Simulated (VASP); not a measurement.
Calculation: PBEsol GGA, VASP's PBE PAW potentials (set 64) (plane waves; VASP).

Input for VASP

### INCAR
```
# general
SYSTEM  =  Al2O3
PREC    =  Accurate
ENCUT   =  620
LREAL   =  .False.
LASPH   =  .True.

# electronic loop
EDIFF   =  1E-6
NELM    =  100
ALGO    =  Normal

# smearing
ISMEAR  =  0
SIGMA   =  0.05

# functional
GGA     =  PS

# ions
IBRION  =  2
NSW     =  40
ISIF    =  4
EDIFFG  =  -0.005

# output
LWAVE   =  .False.
LCHARG  =  .False.
```

### POSCAR
```
Al2O3
1
    4.4598894703    -2.3383104488    -0.0010586660
    4.4598894703     2.3383104488    -0.0010586660
    3.2348348720     0.0000000000     3.8592944040
Al O
4 6
Direct
  0.8520018996   0.8520018996   0.8520018996
  0.3520018996   0.3520018996   0.3520018996
  0.1479981004   0.1479981004   0.1479981004
  0.6479981004   0.6479981004   0.6479981004
  0.4440511700   0.0559488300   0.7500000000
  0.0559488300   0.7500000000   0.4440511700
  0.5559488300   0.9440511700   0.2500000000
  0.2500000000   0.5559488300   0.9440511700
  0.9440511700   0.2500000000   0.5559488300
  0.7500000000   0.4440511700   0.0559488300
```

### KPOINTS
```
Automatic
0
G
  6 6 6
0 0 0
```

POTCAR, in this order: Al O (PBE.64 set). Program: vasp_std.

What VASP printed:

OSZICAR:
```
       N       E                     dE             d eps       ncg     rms          rms(c)
DAV:   1     0.286133114588E+03    0.28613E+03   -0.28857E+04  1920   0.177E+03
DAV:   2    -0.712738276255E+02   -0.35741E+03   -0.34615E+03  2550   0.341E+02
DAV:   3    -0.857809241353E+02   -0.14507E+02   -0.14467E+02  2304   0.755E+01
DAV:   4    -0.859068496957E+02   -0.12593E+00   -0.12579E+00  2304   0.787E+00
DAV:   5    -0.859084618457E+02   -0.16121E-02   -0.16120E-02  2208   0.906E-01    0.170E+01
DAV:   6    -0.785219159176E+02    0.73865E+01   -0.30570E+01  2238   0.310E+01    0.624E+00
DAV:   7    -0.784490904589E+02    0.72825E-01   -0.67648E-01  2274   0.453E+00    0.323E+00
DAV:   8    -0.784199793187E+02    0.29111E-01   -0.55166E-02  2256   0.212E+00    0.630E-01
DAV:   9    -0.784201581429E+02   -0.17882E-03   -0.12243E-02  2298   0.672E-01    0.330E-01
DAV:  10    -0.784203767023E+02   -0.21856E-03   -0.34987E-04  2274   0.131E-01    0.589E-02
DAV:  11    -0.784203555262E+02    0.21176E-04   -0.21030E-04  2286   0.865E-02    0.277E-02
DAV:  12    -0.784203560770E+02   -0.55078E-06   -0.12272E-05  2274   0.234E-02    0.453E-03
DAV:  13    -0.784203556611E+02    0.41587E-06   -0.22707E-06  1440   0.925E-03
   1 F= -.78420356E+02 E0= -.78420356E+02  d E =-.784204E+02
       N       E                     dE             d eps       ncg     rms          rms(c)
DAV:   1    -0.784219222193E+02   -0.15661E-02   -0.36422E-01  2136   0.425E+00    0.231E-01
DAV:   2    -0.784217026930E+02    0.21953E-03   -0.58960E-03  2274   0.505E-01    0.134E-01
DAV:   3    -0.784213185172E+02    0.38418E-03   -0.41824E-04  2286   0.165E-01    0.265E-02
DAV:   4    -0.784213126494E+02    0.58678E-05   -0.95032E-05  2298   0.651E-02    0.860E-03
DAV:   5    -0.784213119379E+02    0.71151E-06   -0.33942E-06  2068   0.145E-02
   2 F= -.78421312E+02 E0= -.78421312E+02  d E =-.956277E-03
       N       E                     dE             d eps       ncg     rms          rms(c)
DAV:   1    -0.784213987065E+02   -0.86057E-04   -0.14109E-02  2118   0.837E-01    0.462E-02
DAV:   2    -0.784213894560E+02    0.92505E-05   -0.22651E-04  2268   0.990E-02    0.269E-02
DAV:   3    -0.784213742521E+02    0.15204E-04   -0.16632E-05  2286   0.329E-02    0.514E-03
DAV:   4    -0.784213740228E+02    0.22927E-06   -0.35479E-06  1898   0.128E-02
   3 F= -.78421374E+02 E0= -.78421374E+02  d E =-.101836E-02
```

OUTCAR:
```
------------------------ aborting loop because EDIFF is reached ----------------------------------------
  FORCE on cell =-STRESS in cart. coord.  units (eV):
  Direction    XX          YY          ZZ          XY          YZ          ZX
  --------------------------------------------------------------------------------------
  Total        8.3571882      8.3865646      8.3836049      0.0000000      0.0000000     -0.0093219
  in kB      166.3107005    166.8952998    166.8364005      0.0000000      0.0000000     -0.1855097
  external PRESSURE =     166.6808002 kB  Pullay stress =       0.0000000 kB
  volume of cell :       80.51
      direct lattice vectors                 reciprocal lattice vectors
     4.453319220 -2.340309752 -0.004354706     0.112184072 -0.213646933 -0.093810395
     4.453319220  2.340309752 -0.004354706     0.112184072  0.213646933 -0.093810395
     3.227217182  0.000000000  3.859299023     0.000253170  0.000000000  0.258902708
 POSITION                                       TOTAL-FORCE (eV/Angst)
 -----------------------------------------------------------------------------------
     10.33754      0.00000      3.28054         0.002902     -0.000000      0.000921
      4.27061      0.00000      1.35525         0.002902     -0.000000      0.000921
      1.79632      0.00000      0.57005        -0.002902     -0.000000     -0.000921
      7.86324      0.00000      2.49534        -0.002902     -0.000000     -0.000921
      4.64707     -0.90589      2.89230        -0.000000     -0.002769      0.000000
      5.02282      1.62310      1.70825        -0.000725      0.001384      0.002285
      7.48678      0.90589      0.95829        -0.000000      0.002769      0.000000
      6.63643      0.71721      3.63790        -0.000725     -0.001384      0.002285
      7.11103     -1.62310      2.14234         0.000725     -0.001384     -0.002285
      5.49742     -0.71721      0.21269         0.000725      0.001384     -0.002285
 -----------------------------------------------------------------------------------
    total drift:                                0.000000      0.000000      0.000000
  FREE ENERGIE OF THE ION-ELECTRON SYSTEM (eV)
  ---------------------------------------------------
  free  energy   TOTEN  =       -78.4213740228 eV

  energy  without entropy=      -78.4213740228  energy(sigma->0) =      -78.42137402

 reached required accuracy - stopping structural energy minimisation
```
(Selected blocks of OUTCAR.)

### CONTCAR
```
Al2O3
   1.00000000000000
     4.4533192203486784   -2.3403097517507532   -0.0043547057994516
     4.4533192203486784    2.3403097517507532   -0.0043547057994516
     3.2272171817075450    0.0000000000000000    3.8592990233510043
  Al              O
     4     6
Direct
     0.8519583927280787    0.8519583927280787    0.8519583927280864
     0.3519583927280787    0.3519583927280787    0.3519583927280865
     0.1480416072719213    0.1480416072719213    0.1480416072719135
     0.6480416072719213    0.6480416072719213    0.6480416072719136
     0.4435410296879463    0.0564589703120537    0.7500000000000000
     0.0564589703116366    0.7499999999995829    0.4435410296887973
     0.5564589703120537    0.9435410296879463    0.2500000000000000
     0.2499999999995829    0.5564589703116366    0.9435410296887973
     0.9435410296883634    0.2500000000004171    0.5564589703112027
     0.7500000000004171    0.4435410296883633    0.0564589703112027
```

The compound is Al2O3 in the corundum structure. This cell is one point of a volume scan, at 0.94 of the reference volume. Symmetry was kept, so distortions that lower it aren't found.
